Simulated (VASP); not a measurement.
```yaml
crystal:
  lattice:
    - [2.83293, 0.00000, 0.00000]
    - [0.00000, 2.83293, 0.00000]
    - [0.00000, 0.00000, 2.83293]
  atoms:
    - { symbol: Fe, position: [0.00000, 0.00000, 0.00000] }
    - { symbol: Co, position: [0.50000, 0.50000, 0.50000] }
```

The numbers are results of r2SCAN meta-GGA, VASP's PBE PAW potentials (set 64) (plane waves; VASP 6.6.1), not measurements. Settings: 400 eV cut-off, 14×14×14 Γ-centred mesh, tetrahedra with Blöchl corrections, potentials Fe Co.

The run has a spin-polarised start.

The job: FeCo (space group Pm-3m), 2 atoms, r2SCAN, static run, 400 eV, 14×14×14 Γ-centred mesh. Roughly how much core time does it take on a busy server core?

About 7 core-minutes (one run on a shared machine, a rough figure). It had 120 irreducible k-points, 14 bands, up to 437 plane waves and 19 electronic steps.

The structure comes from a computed database's FeCo entry (Pm-3m); how it stands against other phases isn't given here. It was relaxed first.
